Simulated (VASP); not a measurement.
All values below come from rev-vdW-DF2, VASP's PBE PAW potentials (set 64) (plane waves; VASP 6.6.1).

VASP ran on this input.

### KPOINTS
```
Automatic
0
gamma
6 6 3
0 0 0
```

File POSCAR:
```
CdI2
1
    2.1209303234    -3.6735593678     0.0000000000
    2.1209303234     3.6735593678    -0.0000000000
    0.0000000000     0.0000000000     6.8580349715
Cd I
1 2
Direct
  0.0000000000   0.0000000000   0.0000000000
  0.3333330000   0.6666670000   0.2485824718
  0.6666670000   0.3333330000   0.7514175282
```

**INCAR**
```
SYSTEM = CdI2
PREC = Accurate; ENCUT = 520; LREAL = .FALSE.
LASPH = .TRUE.
EDIFF = 1E-6; NELM = 100; ALGO = Normal
LMAXMIX = 4
ISMEAR = 0; SIGMA = 0.05
GGA = MK; LUSE_VDW = .TRUE.; AGGAC = 0.0
PARAM1 = 0.1234568; PARAM2 = 0.7114; ZAB_VDW = -1.8867
IBRION = 2; NSW = 60; ISIF = 3
EDIFFG = -0.02
LWAVE = .FALSE.; LCHARG = .FALSE.
```

POTCAR, in this order: Cd I (PBE.64 set). Program: vasp_std.

What VASP printed:

**OSZICAR**
```
       N       E                     dE             d eps       ncg     rms          rms(c)
DAV:   1     0.166679102233E+03    0.16668E+03   -0.11741E+04   578   0.131E+03
DAV:   2     0.101609044480E+02   -0.15652E+03   -0.15397E+03   688   0.276E+02
DAV:   3     0.592436271236E+00   -0.95685E+01   -0.95274E+01   716   0.678E+01
DAV:   4     0.439399746263E+00   -0.15304E+00   -0.15300E+00   879   0.712E+00
DAV:   5     0.438710246794E+00   -0.68950E-03   -0.68948E-03   783   0.487E-01    0.663E+00
DAV:   6     0.756392930701E+00    0.31768E+00   -0.73527E-01   599   0.920E+00    0.547E+00
DAV:   7     0.779132998797E+00    0.22740E-01   -0.24023E-01   685   0.321E+00    0.217E+00
DAV:   8     0.779645907672E+00    0.51291E-03   -0.31074E-02   619   0.214E+00    0.399E-01
DAV:   9     0.779800938019E+00    0.15503E-03   -0.32191E-03   671   0.674E-01    0.139E-01
DAV:  10     0.779769930747E+00   -0.31007E-04   -0.34952E-04   636   0.201E-01    0.341E-02
DAV:  11     0.779760848974E+00   -0.90818E-05   -0.25249E-05   676   0.473E-02    0.156E-02
DAV:  12     0.779760134894E+00   -0.71408E-06   -0.22502E-06   597   0.152E-02
   1 F= 0.77976013E+00 E0= 0.77976013E+00  d E =0.779760E+00
       N       E                     dE             d eps       ncg     rms          rms(c)
DAV:   1     0.607215191940E+00   -0.17255E+00   -0.38357E+00   624   0.197E+01    0.298E+00
DAV:   2     0.746602168257E+00    0.13939E+00   -0.34487E-01   597   0.716E+00    0.111E+00
DAV:   3     0.766782817251E+00    0.20181E-01   -0.43515E-02   654   0.174E+00    0.918E-01
DAV:   4     0.771059343218E+00    0.42765E-02   -0.63603E-03   591   0.433E-01    0.308E-01
DAV:   5     0.771472219129E+00    0.41288E-03   -0.19160E-03   647   0.401E-01    0.111E-01
DAV:   6     0.771478976066E+00    0.67569E-05   -0.18203E-04   646   0.147E-01    0.367E-02
DAV:   7     0.771480779941E+00    0.18039E-05   -0.17830E-05   623   0.400E-02    0.798E-03
DAV:   8     0.771480596635E+00   -0.18331E-06   -0.18728E-06   472   0.115E-02
   2 F= 0.77148060E+00 E0= 0.77148060E+00  d E =-.827954E-02
       N       E                     dE             d eps       ncg     rms          rms(c)
DAV:   1     0.764918973084E+00   -0.65618E-02   -0.14032E-01   624   0.368E+00    0.537E-01
DAV:   2     0.770144357015E+00    0.52254E-02   -0.13492E-02   606   0.141E+00    0.193E-01
DAV:   3     0.770875698868E+00    0.73134E-03   -0.17569E-03   629   0.339E-01    0.157E-01
DAV:   4     0.770995377938E+00    0.11968E-03   -0.20557E-04   591   0.788E-02    0.486E-02
DAV:   5     0.771004449365E+00    0.90714E-05   -0.59866E-05   645   0.798E-02    0.238E-02
DAV:   6     0.771004593612E+00    0.14425E-06   -0.63058E-06   635   0.289E-02
   3 F= 0.77100459E+00 E0= 0.77100459E+00  d E =-.875554E-02
       N       E                     dE             d eps       ncg     rms          rms(c)
DAV:   1     0.770965428365E+00   -0.39021E-04   -0.98532E-04   622   0.306E-01    0.458E-02
DAV:   2     0.771001651578E+00    0.36223E-04   -0.93993E-05   596   0.117E-01    0.169E-02
DAV:   3     0.771007148385E+00    0.54968E-05   -0.12229E-05   613   0.284E-02    0.133E-02
DAV:   4     0.771008636649E+00    0.14883E-05   -0.12875E-06   293   0.647E-03    0.342E-03
DAV:   5     0.771008930394E+00    0.29374E-06   -0.53457E-07   292   0.636E-03
   4 F= 0.77100893E+00 E0= 0.77100893E+00  d E =-.875120E-02
       N       E                     dE             d eps       ncg     rms          rms(c)
DAV:   1     0.770763184486E+00   -0.24545E-03   -0.73151E-03   578   0.691E-01    0.917E-02
DAV:   2     0.770878097451E+00    0.11491E-03   -0.48033E-04   635   0.237E-01    0.279E-02
DAV:   3     0.770895322608E+00    0.17225E-04   -0.42628E-05   705   0.533E-02    0.214E-02
DAV:   4     0.770897783807E+00    0.24612E-05   -0.55588E-06   642   0.133E-02    0.764E-03
DAV:   5     0.770897745151E+00   -0.38655E-07   -0.93022E-07   300   0.937E-03
   5 F= 0.77089775E+00 E0= 0.77089775E+00  d E =-.111185E-03
       N       E                     dE             d eps       ncg     rms          rms(c)
DAV:   1     0.769464382385E+00   -0.14334E-02   -0.65899E-02   578   0.208E+00    0.274E-01
DAV:   2     0.770484434333E+00    0.10201E-02   -0.43003E-03   633   0.709E-01    0.813E-02
DAV:   3     0.770640424295E+00    0.15599E-03   -0.38436E-04   713   0.160E-01    0.631E-02
DAV:   4     0.770666777936E+00    0.26354E-04   -0.48852E-05   658   0.395E-02    0.232E-02
DAV:   5     0.770668195895E+00    0.14180E-05   -0.95585E-06   713   0.281E-02    0.106E-02
DAV:   6     0.770668127308E+00   -0.68587E-07   -0.81472E-07   309   0.932E-03
   6 F= 0.77066813E+00 E0= 0.77066813E+00  d E =-.340803E-03
```

### OUTCAR
```
------------------------ aborting loop because EDIFF is reached ----------------------------------------
  FORCE on cell =-STRESS in cart. coord.  units (eV):
  Direction    XX          YY          ZZ          XY          YZ          ZX
  --------------------------------------------------------------------------------------
  Total       -0.0062313     -0.0062313     -0.0483011      0.0000000      0.0000000      0.0000000
  in kB       -0.0915195     -0.0915195     -0.7094028      0.0000000      0.0000000      0.0000000
  external PRESSURE =      -0.2974806 kB  Pullay stress =       0.0000000 kB
  volume of cell :      109.09
      direct lattice vectors                 reciprocal lattice vectors
     2.134560876 -3.697168184  0.000000000     0.234240216 -0.135238641 -0.000000000
     2.134560876  3.697168184 -0.000000000     0.234240216  0.135238641  0.000000000
     0.000000000 -0.000000000  6.911409233     0.000000000  0.000000000  0.144688292
  FREE ENERGIE OF THE ION-ELECTRON SYSTEM (eV)
  ---------------------------------------------------
  free  energy   TOTEN  =         0.7706681273 eV

  energy  without entropy=        0.7706681273  energy(sigma->0) =        0.77066813

 reached required accuracy - stopping structural energy minimisation
```
(Selected blocks of OUTCAR.)

**CONTCAR**
```
CdI2
   1.00000000000000
     2.1345608763062960   -3.6971681835001831    0.0000000000000000
     2.1345608763062960    3.6971681835001831   -0.0000000000000000
     0.0000000000000000   -0.0000000000000000    6.9114092327628303
  Cd              I
     1     2
Direct
     0.0000000000000000    1.0000000000000000    0.0000000000000000
     0.3333330000000032    0.6666669999999968    0.2506995738173875
     0.6666669999999968    0.3333330000000032    0.7493004261826124
```

### OUTCAR
```
 val. band max:        1.7221083453   @ k =   0.1667  -0.0000   0.0000

 cond. band min:       3.9944646041   @ k =   0.5000  -0.0000   0.3333


 Fermi energy:         1.9898397151

 k-point     1 :       0.0000    0.0000    0.0000
  band No.  band energies     occupation
      1     -10.3123      2.00000
      2      -9.6467      2.00000
      3      -5.8438      2.00000
      4      -5.8438      2.00000
      5      -5.7366      2.00000
      6      -5.6628      2.00000
      7      -5.6628      2.00000
      8      -1.9580      2.00000
      9       1.4699      2.00000
     10       1.4699      2.00000
     11       1.5957      2.00000
     12       1.5957      2.00000
     13       1.6184      2.00000
     14       4.0028      0.00000
     15       6.1734      0.00000
     16       8.0377      0.00000
     17       8.0377      0.00000

 k-point     2 :       0.1667   -0.0000    0.0000
  band No.  band energies     occupation
      1     -10.1854      2.00000
      2      -9.6281      2.00000
      3      -5.8260      2.00000
      4      -5.7867      2.00000
      5      -5.7103      2.00000
      6      -5.6668      2.00000
      7      -5.6584      2.00000
      8      -1.8299      2.00000
      9       0.3166      2.00000
     10       0.9040      2.00000
     11       1.0249      2.00000
     12       1.6466      2.00000
     13       1.7221      2.00000
     14       4.8252      0.00000
     15       6.8134      0.00000
     16       7.5010      0.00000
     17       8.3157      0.00000

 k-point     3 :       0.3333    0.0000    0.0000
  band No.  band energies     occupation
      1      -9.8934      2.00000
      2      -9.6038      2.00000
      3      -5.8080      2.00000
      4      -5.7401      2.00000
      5      -5.6640      2.00000
      6      -5.6293      2.00000
      7      -5.5901      2.00000
      8      -1.7720      2.00000
      9      -0.6862      2.00000
     10      -0.1053      2.00000
     11       0.5042      2.00000
...
```

Energy and stress use the plane-wave basis of the starting cell. Unless said otherwise, spin-orbit coupling is left out, though it shifts the bands of the heavy elements here.

The compound is CdI2 in the 1T layered structure. This run relaxes it. Symmetry was kept, so distortions that lower it aren't found. The start is the result of an earlier pass.
